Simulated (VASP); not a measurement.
The input files of a VASP run:

INCAR:
```
SYSTEM = Ho
PREC = Accurate
ENCUT = 400
EDIFF = 1E-6
NELM = 100
ALGO = Normal
LREAL = .FALSE.
LASPH = .TRUE.
ISMEAR = 1
SIGMA = 0.1
GGA = PE
LMAXMIX = 6
LWAVE = .FALSE.
LCHARG = .FALSE.
ISIF = 2
IBRION = 2
NSW = 2
EDIFFG = -0.01
```

File KPOINTS:
```
Automatic mesh
0
Gamma
9 9 5
0 0 0
```

**POSCAR**
```
Ho
1
    1.7900000000    -3.1003710000     0.0000000000
    1.7900000000     3.1003710000     0.0000000000
    0.0000000000     0.0000000000     5.6200000000
Ho
2
Direct
  0.3587890020   0.7082501042   0.2500000000
  0.6666670000   0.3333330000   0.7500000000
```

POTCAR, in this order: Ho_3 (PBE.64 set). Program: vasp_std.

What VASP printed:

### standard output
```
 POSCAR found type information on POSCAR Ho
 POSCAR found :  1 types and       2 ions
 Reading from existing POTCAR
 Reading from existing POTCAR
 LDA part: xc-table for (Slater+PW92), standard interpolation
 POSCAR, INCAR and KPOINTS ok, starting setup
 WAVECAR not read
 entering main loop
       N       E                     dE             d eps       ncg     rms          rms(c)
DAV:   1     0.595270707036E+02    0.59527E+02   -0.76211E+03  3795   0.108E+03
DAV:   2    -0.533133248318E+01   -0.64858E+02   -0.63593E+02  4731   0.462E+02
DAV:   3    -0.883613716782E+01   -0.35048E+01   -0.33228E+01  5454   0.757E+01
DAV:   4    -0.899673666552E+01   -0.16060E+00   -0.15167E+00  5522   0.104E+01
DAV:   5    -0.900102890408E+01   -0.42922E-02   -0.42599E-02  5342   0.176E+00    0.240E+01
DAV:   6    -0.900257220546E+01   -0.15433E-02   -0.25145E-02  5376   0.208E+00    0.143E+01
DAV:   7    -0.901146595124E+01   -0.88937E-02   -0.45579E-02  5147   0.289E+00    0.292E-01
DAV:   8    -0.901120294666E+01    0.26300E-03   -0.27542E-03  4768   0.569E-01    0.629E-02
DAV:   9    -0.901121976995E+01   -0.16823E-04   -0.20567E-04  5402   0.166E-01    0.325E-02
DAV:  10    -0.901121343873E+01    0.63312E-05   -0.27211E-05  5389   0.549E-02    0.410E-02
DAV:  11    -0.901121414086E+01   -0.70213E-06   -0.20428E-06  3492   0.163E-02
   1 F= -.90112141E+01 E0= -.90109794E+01  d E =-.901121E+01
 curvature:   0.00 expect dE= 0.000E+00 dE for cont linesearch  0.000E+00
 trial: gam= 0.00000 g(F)=  0.411E-02 g(S)=  0.000E+00 ort = 0.000E+00 (trialstep = 0.100E+01)
 search vector abs. value=  0.411E-02
 bond charge predicted
       N       E                     dE             d eps       ncg     rms          rms(c)
DAV:   1    -0.901149801453E+01   -0.28458E-03   -0.38533E-01  4796   0.134E+01    0.165E-01
DAV:   2    -0.901498352385E+01   -0.34855E-02   -0.35816E-02  4786   0.173E+00    0.553E-02
DAV:   3    -0.901503122706E+01   -0.47703E-04   -0.74822E-04  5189   0.306E-01    0.489E-02
DAV:   4    -0.901502180655E+01    0.94205E-05   -0.32272E-05  5466   0.116E-01    0.280E-02
DAV:   5    -0.901502088312E+01    0.92343E-06   -0.16359E-05  5195   0.902E-02    0.290E-03
DAV:   6    -0.901502061724E+01    0.26588E-06   -0.85409E-07  2524   0.208E-02
   2 F= -.90150206E+01 E0= -.90149519E+01  d E =-.380648E-02
 ZBRENT: can't locate minimum, use default step
 trial-energy change:   -0.003806  1 .order   -0.003807   -0.004111   -0.003503
 step:   4.0000(harm=  6.7668)  dis= 0.03638  next Energy=    -9.025122 (dE=-0.139E-01)
```

### OUTCAR
```
------------------------ aborting loop because EDIFF is reached ----------------------------------------
  FORCE on cell =-STRESS in cart. coord.  units (eV):
  Direction    XX          YY          ZZ          XY          YZ          ZX
  --------------------------------------------------------------------------------------
  Total        0.1918756      0.0619729     -0.0045994      0.1539301      0.0000000      0.0000000
  in kB        4.9283024      1.5917677     -0.1181353      3.9536763      0.0000000      0.0000000
  external PRESSURE =       2.1339783 kB  Pullay stress =       0.0000000 kB
  volume of cell :       62.38
      direct lattice vectors                 reciprocal lattice vectors
     1.790000000 -3.100371000  0.000000000     0.279329609 -0.161271022  0.000000000
     1.790000000  3.100371000  0.000000000     0.279329609  0.161271022  0.000000000
     0.000000000  0.000000000  5.620000000     0.000000000  0.000000000  0.177935943
 POSITION                                       TOTAL-FORCE (eV/Angst)
 -----------------------------------------------------------------------------------
      1.90091      1.07940      1.40500        -0.161322     -0.070140      0.000000
      1.79909     -1.02940      4.21500         0.161322      0.070140     -0.000000
 -----------------------------------------------------------------------------------
    total drift:                               -0.000000      0.000001      0.000000
  FREE ENERGIE OF THE ION-ELECTRON SYSTEM (eV)
  ---------------------------------------------------
  free  energy   TOTEN  =        -9.0150206172 eV

  energy  without entropy=       -9.0148143767  energy(sigma->0) =       -9.01495187
```
(Selected blocks of OUTCAR.)

Question: From input and log, find the fault in this run and mend it.

Answer: The cause: NSW is too small for the relaxation to finish. Convergence was not reached. Against the sound run, the energy per atom (σ→0) rises by 0.005 eV/atom; the pressure rises by 0.03 GPa; the largest force goes up by 0.171 eV/Å. To mend it, set NSW = 40.

The mended run (PBE GGA, plane waves, VASP's PBE PAW potentials (set 64)) converges, and its OSZICAR ends with
```
   5 F= -.90247188E+01 E0= -.90251910E+01  d E =-.135046E-01
```

The compound is Ho in the hcp structure. In the starting cell atoms are displaced from their ideal sites. The 4f electrons are frozen in the core of the lanthanide potential, so 4f levels, which can set the real gap, and their magnetism are missing.
